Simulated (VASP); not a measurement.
A convergence study with VASP on Ho (hcp): one setting is varied, all else stays as given below, so the limit is that of these other settings.

```yaml
crystal:
  lattice:
    - [1.79000, -3.10037, 0.00000]
    - [1.79000, 3.10037, 0.00000]
    - [0.00000, 0.00000, 5.62000]
  atoms:
    - { symbol: Ho, position: [0.33333, 0.66667, 0.25000] }
    - { symbol: Ho, position: [0.66667, 0.33333, 0.75000] }
```

Method: PBE GGA, VASP's PBE PAW potentials (set 64) (plane waves; VASP 6.6.1). The tightest run used: 550 eV cut-off, 17×17×9 Monkhorst-Pack mesh, first-order Methfessel-Paxton smearing of 0.10 eV, potentials Ho_3.

The 4f electrons are frozen in the core of the lanthanide potential, so the 4f levels and their magnetism are missing. Monkhorst-Pack meshes with even in-plane divisions are shifted off Γ and break the hexagonal symmetry, which can add to the error in the stress.

Question: The settings run are 1×1×1 mesh; 2×2×1 mesh; 3×3×2 mesh; 4×4×2 mesh; 5×5×3 mesh; 6×6×3 mesh; 7×7×4 mesh; 8×8×4 mesh; 9×9×5 mesh; 10×10×5 mesh; 11×11×6 mesh; 12×12×6 mesh; 13×13×7 mesh; 14×14×8 mesh; 15×15×8 mesh; 16×16×9 mesh; 17×17×9 mesh. From which on does the stress (every component) stay within 0.5 GPa of the tightest run?

Answer: From 8×8×4 mesh on: it is off by 0.40 there and by no more than 0.5 in any finer run, while 7×7×4 mesh is off by 0.73.
```csv
setting,E (eV/atom),pressure (GPa),irreducible k-points,difference judged (GPa)
1×1×1 mesh,-5.7741,20.55,1,58.65
2×2×1 mesh,-4.3870,-0.08,2,16.93
3×3×2 mesh,-4.5227,-0.96,3,1.57
4×4×2 mesh,-4.5270,-0.01,6,0.91
5×5×3 mesh,-4.4873,0.36,10,0.69
6×6×3 mesh,-4.5055,-0.22,24,0.55
7×7×4 mesh,-4.5089,0.04,16,0.73
8×8×4 mesh,-4.5125,0.04,40,0.40
9×9×5 mesh,-4.5129,0.20,36,0.26
10×10×5 mesh,-4.5102,0.21,90,0.28
11×11×6 mesh,-4.5096,0.32,48,0.30
12×12×6 mesh,-4.5097,0.32,126,0.25
13×13×7 mesh,-4.5103,0.32,84,0.15
14×14×8 mesh,-4.5112,0.33,224,0.10
15×15×8 mesh,-4.5112,0.34,108,0.11
16×16×9 mesh,-4.5120,0.32,360,0.00
17×17×9 mesh,-4.5117,0.32,165,0.00
```

Left out are rungs that failed or repeat a setting and relaxations that didn't move; long series are thinned to 24 rows.

The crystal is elemental Ho, a metal, in the hcp structure. The cell was not relaxed at this level.
